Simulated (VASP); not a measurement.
OSZICAR of a VASP run on Li2O (antifluorite):

File OSZICAR:
```
       N       E                     dE             d eps       ncg     rms          rms(c)
DAV:   1     0.457286567163E+02    0.45729E+02   -0.69742E+03   596   0.148E+03
DAV:   2    -0.116210151024E+02   -0.57350E+02   -0.52951E+02   664   0.258E+02
DAV:   3    -0.162690438213E+02   -0.46480E+01   -0.46296E+01  1010   0.638E+01
DAV:   4    -0.163565009067E+02   -0.87457E-01   -0.87358E-01   792   0.881E+00
DAV:   5    -0.163573818103E+02   -0.88090E-03   -0.88084E-03   830   0.665E-01    0.707E+00
DAV:   6    -0.147683701503E+02    0.15890E+01   -0.82729E+00   582   0.187E+01    0.270E+00
DAV:   7    -0.147358063312E+02    0.32564E-01   -0.18693E-01   656   0.399E+00    0.145E+00
DAV:   8    -0.147274854563E+02    0.83209E-02   -0.59299E-02   596   0.301E+00    0.320E-01
DAV:   9    -0.147266754032E+02    0.81005E-03   -0.78192E-03   772   0.823E-01    0.108E-01
DAV:  10    -0.147269496640E+02   -0.27426E-03   -0.71037E-04   624   0.281E-01    0.545E-02
DAV:  11    -0.147269235232E+02    0.26141E-04   -0.65336E-05   720   0.109E-01    0.971E-03
DAV:  12    -0.147269231775E+02    0.34568E-06   -0.37579E-06   792   0.234E-02
   1 F= -.14016679E+02 E0= -.14016679E+02  d E =-.140167E+02
```

### Question
Which electronic solver shows in the log?

### Answer
It is blocked Davidson (ALGO = Normal, or the opening steps of other solvers). The INCAR had ALGO = Normal.

### Question
Can the final energy be trusted as converged?

### Answer
The calculation finished and met its thresholds. It stopped with EDIFF = 1E-6, NELM = 100, NSW = 40 and EDIFFG = -0.02 after 1 ionic step (PBEsol GGA, plane waves, VASP's PBE PAW potentials (set 64)).

The compound is Li2O in the antifluorite structure. This run relaxes it under an external pressure of 5 GPa (PSTRESS = 50, in kbar), so F in the last line is the enthalpy: the energy of the last DAV line plus the pressure-volume term.
